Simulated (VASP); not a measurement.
All values below come from PBE GGA, VASP's PBE PAW potentials (set 64) (plane waves; VASP).

A VASP calculation is set up with these files.

KPOINTS:
```
K-points
0
gamma
14 14 2
```

INCAR:
```
! general
SYSTEM  = Pd, (111) planes slid
PREC    = Normal
ENCUT   = 400
LREAL   = Auto
LASPH   = .TRUE.
SYMPREC = 1E-4

! electronic loop
EDIFF   = 1E-5
NELM    = 100
NELMIN  = 4
ALGO    = Normal
LMAXMIX = 4

! smearing
ISMEAR  = 1
SIGMA   = 0.1

! functional
GGA     = PE

! ions
IBRION  = 2
NSW     = 0
ISIF    = 2
EDIFFG  = -0.03

! output
LWAVE   = .TRUE.
LCHARG  = .FALSE.
```

**POSCAR**
```
Pd, (111) planes slid
1
    2.7506450000     0.0000000000     0.0000000000
   -1.3753230000     2.3821290000     0.0000000000
    0.8595770000     0.4962770000    20.2130330000
Pd
9
Direct
 -0.0000420000  -0.0000210000   0.0001000000
  0.6203290000   0.3101640000   0.1112110000
  0.2406990000   0.6203500000   0.2223220000
 -0.1389310000  -0.0694650000   0.3334330000
  0.4814400000   0.2407200000   0.4445440000
  0.1018100000   0.5509050000   0.5556560000
 -0.2778190000  -0.1389100000   0.6667670000
  0.3425510000   0.1712750000   0.7778780000
 -0.0370790000   0.4814610000   0.8889890000
```

POTCAR, in this order: Pd (PBE.64 set). Program: vasp_std.

The run wrote:

**OSZICAR**
```
       N       E                     dE             d eps       ncg     rms          rms(c)
DAV:   1     0.543508928151E+03    0.54351E+03   -0.39091E+04 12320   0.133E+03
DAV:   2    -0.303446879358E+02   -0.57385E+03   -0.54768E+03 13130   0.333E+02
DAV:   3    -0.489824271109E+02   -0.18638E+02   -0.17681E+02 13334   0.618E+01
DAV:   4    -0.492196302635E+02   -0.23720E+00   -0.23647E+00 12798   0.691E+00
DAV:   5    -0.492233385086E+02   -0.37082E-02   -0.37080E-02 13188   0.898E-01    0.235E+01
DAV:   6    -0.471864398392E+02    0.20369E+01   -0.93883E+00 13090   0.166E+01    0.140E+01
DAV:   7    -0.855559327992E+02   -0.38369E+02   -0.11974E+02 19054   0.103E+02    0.460E+01
DAV:   8    -0.571578271294E+02    0.28398E+02   -0.63219E+01 15956   0.316E+01    0.248E+01
DAV:   9    -0.503099150345E+02    0.68479E+01   -0.18599E+01 13184   0.256E+01    0.153E+01
DAV:  10    -0.470531543952E+02    0.32568E+01   -0.72318E+00 13450   0.249E+01    0.749E+00
DAV:  11    -0.473757600884E+02   -0.32261E+00   -0.83709E+00 13408   0.146E+01    0.995E+00
DAV:  12    -0.470265762743E+02    0.34918E+00   -0.60973E+00 13204   0.112E+01    0.550E+00
DAV:  13    -0.468113579469E+02    0.21522E+00   -0.69767E-01 13176   0.488E+00    0.373E+00
DAV:  14    -0.467373141957E+02    0.74044E-01   -0.54328E-02 13252   0.166E+00    0.256E+00
DAV:  15    -0.467526515026E+02   -0.15337E-01   -0.46516E-02 13042   0.146E+00    0.306E+00
DAV:  16    -0.467068680871E+02    0.45783E-01   -0.35892E-02 13252   0.134E+00    0.217E+00
DAV:  17    -0.466891251046E+02    0.17743E-01   -0.19037E-02 13150   0.746E-01    0.144E+00
DAV:  18    -0.466806479645E+02    0.84771E-02   -0.15488E-02 12956   0.539E-01    0.632E-01
DAV:  19    -0.466802920178E+02    0.35595E-03   -0.65107E-04 12714   0.143E-01    0.577E-01
DAV:  20    -0.466787121868E+02    0.15798E-02   -0.66677E-03 13898   0.376E-01    0.166E-01
DAV:  21    -0.466785376266E+02    0.17456E-03   -0.47255E-04 12784   0.128E-01    0.596E-02
DAV:  22    -0.466785407006E+02   -0.30740E-05   -0.84694E-05  8260   0.523E-02
   1 F= -.46678541E+02 E0= -.46675278E+02  d E =-.978723E-02
```

### OUTCAR
```
------------------------ aborting loop because EDIFF is reached ----------------------------------------
  FORCE on cell =-STRESS in cart. coord.  units (eV):
  Direction    XX          YY          ZZ          XY          YZ          ZX
  --------------------------------------------------------------------------------------
  Total        5.4553829      5.9566867      6.3627666     -0.4341409      0.1543933      0.2674174
  in kB       65.9940092     72.0583035     76.9706705     -5.2518222      1.8677031      3.2349601
  external PRESSURE =      71.6743277 kB  Pullay stress =       0.0000000 kB
  volume of cell :      132.44
      direct lattice vectors                 reciprocal lattice vectors
     2.750645000  0.000000000  0.000000000     0.363551094  0.209896350 -0.020613774
    -1.375323000  2.382129000  0.000000000     0.000000000  0.419792547 -0.010306884
     0.859577000  0.496277000 20.213033000     0.000000000  0.000000000  0.049473031
 POSITION                                       TOTAL-FORCE (eV/Angst)
 -----------------------------------------------------------------------------------
      1.37532      2.38213      0.00202         0.012602      0.007276      0.284772
      1.37532      0.79404      2.24791         0.032249      0.018619      0.053534
     -0.00000      1.58809      4.49380        -0.002893     -0.001670     -0.001929
      1.37532      2.38213      6.73969         0.002627      0.001517     -0.005755
      1.37532      0.79404      8.98558         0.000000     -0.000000      0.000000
     -0.00000      1.58809     11.23149        -0.002627     -0.001517      0.005755
      1.37532      2.38213     13.47738         0.002893      0.001670      0.001929
      1.37532      0.79404     15.72327        -0.032249     -0.018619     -0.053534
      2.75064      1.58809     17.96916        -0.012602     -0.007276     -0.284772
 -----------------------------------------------------------------------------------
    total drift:                               -0.001481     -0.000842      0.002654
  FREE ENERGIE OF THE ION-ELECTRON SYSTEM (eV)
  ---------------------------------------------------
  free  energy   TOTEN  =       -46.6785407006 eV

  energy  without entropy=      -46.6687534694  energy(sigma->0) =      -46.67527829
```
(Selected blocks of OUTCAR.)

### OUTCAR
```
 val. band max:        9.8184508370   @ k =   0.4286   0.0000   0.5000

 cond. band min:       9.8189228607   @ k =   0.2857   0.2857   0.0000


 Fermi energy:         9.8188376948

 k-point     1 :       0.0000    0.0000    0.0000
  band No.  band energies     occupation
      1       2.6655      2.00000
      2       3.1037      2.00000
      3       3.1050      2.00000
      4       4.1321      2.00000
      5       4.1327      2.00000
      6       4.5312      2.00000
      7       4.5341      2.00000
      8       4.6106      2.00000
      9       4.6159      2.00000
     10       6.5161      2.00000
     11       6.7527      2.00000
     12       6.8138      2.00000
     13       6.8277      2.00000
     14       6.9379      2.00000
     15       6.9420      2.00000
     16       6.9446      2.00000
     17       6.9604      2.00000
     18       6.9982      2.00000
     19       7.0170      2.00000
     20       7.0271      2.00000
     21       7.0683      2.00000
     22       7.0841      2.00000
     23       7.0884      2.00000
     24       7.1248      2.00000
     25       7.1438      2.00000
     26       7.2147      2.00000
     27       7.2323      2.00000
     28       7.2330      2.00000
     29       7.2544      2.00000
     30       7.3086      2.00000
     31       7.3570      2.00000
     32       7.4380      2.00000
     33       7.9660      2.00000
     34       8.0997      2.00000
     35       8.1105      2.00000
     36       8.5368      2.00000
     37       8.5458      2.00000
     38       8.5515      2.00000
     39       8.5720      2.00000
     40       8.5731      2.00000
     41       8.5798      2.00000
     42       8.6438      2.00000
     43       8.7243      2.00000
     44       8.8342      2.00000
     45       8.9460      2.00000
     46       9.2050      2.00000
     47       9.2930      2.00000
     48       9.4067      2.00000
     49       9.5309      2.00036
     50       9.7242      2.03731
     51       9.7621      1.80983
...
```

The cell is a supercell, built from Pd (fcc).
